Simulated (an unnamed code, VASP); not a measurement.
# SnO2 in two plane-wave programs, part 2 of 2

Aim: how closely do two programs agree when they are given the same cell, functional and k mesh? Of the first pair: The structure shown is the end of the unnamed-code relaxation below.

VASP 6.6.1 and the unnamed code.

So far. Step 3 (VASP: single point, PBE, relaxed cell, pair 1): The run ends at a pressure of 0.10 GPa, with forces up to 0.056 eV/Å.

### Step 6. VASP: single point, PBE, start cell, pair 2

Level of this step: PBE; plane waves and PAW (Sn_d, O) (VASP).

The same cell, functional, mesh and smearing now go to VASP, with its own data sets.

INCAR reads:

```
SYSTEM = SnO2
PREC = Accurate
ENCUT = 520
EDIFF = 1E-06
NELM = 120
ISMEAR = 0
SIGMA = 0.1
LREAL = .FALSE.
ALGO = Normal
GGA = PE
NBANDS = 19
LORBIT = 11
LWAVE = .FALSE.
LCHARG = .FALSE.
ISIF = 2
LDIPOL = .TRUE.
IDIPOL = 3
DIPOL = 0.5 0.5 0.353
LVHAR = .TRUE.
LASPH = .TRUE.
GGA_COMPAT = .FALSE.
EFERMI = MIDGAP
NELMDL = -8
KPAR = 2
```

POSCAR reads:

```
SnO2
1.0
    3.3199970000      0.0000000000      0.0000000000
   -1.6599990000      2.8752020000      0.0000000000
    0.0000000000      0.0000000000     28.3080000000
Sn O
1 2
Direct
    0.0000000000      0.0000000000      0.3532570298
    0.3333333758      0.6666665507      0.3930690971
    0.6666669254      0.3333334493      0.3134449626
```

KPOINTS reads:

```
Automatic mesh
0
Gamma
9 9 1
0 0 0
```

Potentials, in the order of the species: Sn_d and O (PBE family, release 64).

Command:

```console
$ mpirun -np 2 vasp_std
```

Numbers of over 12 decimals in the logs are rounded to 6 here.

The log of the run:

```text
[... set-up lines as in an earlier step ...]
 entering main loop
       N       E                     dE             d eps       ncg     rms          rms(c)
DAV:   1     0.225646389489E+03    0.22565E+03   -0.11539E+04   544   0.110E+03
DAV:   2     0.160348001989E+02   -0.20961E+03   -0.20298E+03   623   0.263E+02
DAV:   3    -0.196265756070E+02   -0.35661E+02   -0.35458E+02   566   0.127E+02
DAV:   4    -0.206146257586E+02   -0.98805E+00   -0.98720E+00   612   0.255E+01
[...]
DAV:  19    -0.178626417513E+02   -0.13207E-04   -0.20877E-07   479   0.288E-03    0.300E-04
DAV:  20    -0.178626444108E+02   -0.26595E-05   -0.30300E-08   485   0.114E-03    0.451E-04
DAV:  21    -0.178626448904E+02   -0.47962E-06   -0.69620E-09   481   0.599E-04
   1 F= -.17862645E+02 E0= -.17862645E+02  d E =-.149650E-47
```

Hardware: 2 MPI ranks of AMD EPYC 9R45 (Zen 5), shared host.

OUTCAR, selected parts (step 6):

```text
  Total       -4.2458467     -4.2458475     -3.7647932      0.0000007      0.0000000      0.0000000
  in kB      -25.1744306    -25.1744351    -22.3221732      0.0000044      0.0000000      0.0000000
  external PRESSURE =     -24.2236796 kB  Pullay stress =       0.0000000 kB

 POSITION                                       TOTAL-FORCE (eV/Angst)
 -----------------------------------------------------------------------------------
      0.00000      0.00000     10.00000         0.000000      0.000000     -0.000000
      0.00000      1.91680     11.12700         0.000000     -0.000000     -1.645886
      1.66000      0.95840      8.87300        -0.000000      0.000000      1.645886
 -----------------------------------------------------------------------------------
    total drift:                               -0.001171      0.000000      0.000037

  FREE ENERGIE OF THE ION-ELECTRON SYSTEM (eV)
  ---------------------------------------------------
  free  energy   TOTEN  =       -17.8626448904 eV

  energy  without entropy=      -17.8626448904  energy(sigma->0) =      -17.86264489

[... 1 part as in an earlier step ...]

[... 2 further parts left out ...]
[key lines of the parts left out:]
E-fermi :  -5.6408
```

The run ends at a pressure of -2.42 GPa, with forces up to 1.6 eV/Å.

### Step 7. Comparison

What differs besides the data sets and the points named for the pairs above, as far as they apply: the unnamed code takes its cutoff from its data sets, VASP runs at 520 eV. Total energies have different zeros and are not compared.

Forces (eV/Å; atoms numbered as in POSCAR):

```
atom       unnamed x, y, z          VASP x, y, z
 Sn1   0.000, 0.000, 0.000   0.000, 0.000, 0.000
  O2  0.000, 0.000, -1.693  0.000, 0.000, -1.646
  O3   0.000, 0.000, 1.693   0.000, 0.000, 1.646
```

The forces differ by 22 meV/Å r.m.s., which is 2.9 % of the r.m.s. force of 0.776 eV/Å (both taken over all components). Where the cell holds vacuum, a pressure given here is an average over it and none of the material.

### Step 8. The unnamed code: relaxation, PBE

This run makes the geometry at which the two programs are then compared.

The structure compared here is the end of the unnamed-code relaxation.

This is the run of step 5 again, met here at its other cell.

### Step 9. VASP: single point, PBE, relaxed cell, pair 3

The same cell, functional, mesh and smearing now go to VASP, with its own data sets.

INCAR is that of step 6.

POSCAR reads:

```
SnO2
1.0
    3.2272770113      0.0000000000      0.0000000000
   -1.6136385057      2.7949038768      0.0000000000
    0.0000000000      0.0000000000     28.3080000000
Sn O
1 2
Direct
    0.0000000000      0.0000000000      0.3532570298
    0.3333333333      0.6666666667      0.3889838098
    0.6666666667      0.3333333333      0.3175302498
```

KPOINTS is that of step 6.

Command:

```console
$ mpirun -np 2 vasp_std
```

The log of the run:

```text
[... set-up lines as in an earlier step ...]
 entering main loop
       N       E                     dE             d eps       ncg     rms          rms(c)
DAV:   1     0.243335164024E+03    0.24334E+03   -0.11638E+04   528   0.112E+03
DAV:   2     0.160989712214E+02   -0.22724E+03   -0.21851E+03   628   0.269E+02
[... 22 cycles as in an earlier step ...]
   1 F= -.18182923E+02 E0= -.18182923E+02  d E =-.252841E-75
```

From OUTCAR (step 9):

```text
[... 6 parts as in an earlier step ...]

[... 1 further part left out ...]
[key lines of the parts left out:]
E-fermi :  -5.0751
```

The run ends at a pressure of 0.10 GPa, with forces up to 0.056 eV/Å.

### Step 10. Side by side

The two programs side by side:

```csv
quantity,unnamed code,VASP,difference
gap on the k mesh (eV),2.620,2.598,+0.022
```

Forces (eV/Å; atoms numbered as in POSCAR):

```csv
atom,"unnamed code x, y, z","VASP x, y, z"
Sn1,"0.000, 0.000, 0.000","0.000, 0.000, 0.000"
O2,"0.000, 0.000, 0.000","0.000, 0.000, 0.056"
O3,"0.000, 0.000, 0.000","0.000, 0.000, -0.056"
```

The forces differ by 26 meV/Å r.m.s., where the r.m.s. force is 0.000 eV/Å in the unnamed code and 0.026 eV/Å in VASP: the atoms lie near their places of rest in the unnamed code, so a percentage would say little (all taken over all components). A gap on the mesh is an upper bound, since the band edges may lie between its points. Where the cell holds vacuum, a pressure given here is an average over it and none of the material.

### Step 11. Outcome

```yaml
r_m_s_force_difference_single_point_pbe_relaxed_cell_pair_1: 26 meV/Å
r_m_s_force_difference_single_point_pbe_start_cell_pair_2: 2.9 % of the r.m.s. force
r_m_s_force_difference_single_point_pbe_relaxed_cell_pair_3: 26 meV/Å
```

**Reading.** The r.m.s. force difference is 26 meV/Å (single point, PBE, relaxed cell, pair 1), beyond the 12 meV/Å picked in this series as the mark of a large difference. What causes the difference of the single point, PBE, relaxed cell, pair 1 pair stays open here. What causes the difference of the single point, PBE, relaxed cell, pair 3 pair stays open here. Pairs 1 and 3 hold one cell, so they aren't independent. Such differences can come from data sets, numerical settings and the points named under the comparisons, not from the functional's error against experiment.

[Lines on the potential files, build, host, timing and source positions are cut from VASP's logs without a mark.]

[Logs are printed without paths, hosts, clocks, repeated set-up lines and the standing remarks that a program may print on its own settings, such as how far it seeks lower states.]

[Hosts, paths, dates, database ids (printed as entryN), source tags and the programs' standing remarks are cut or masked in the printed files.]

[VASP runs that did not converge can be left out without a line of their own.]
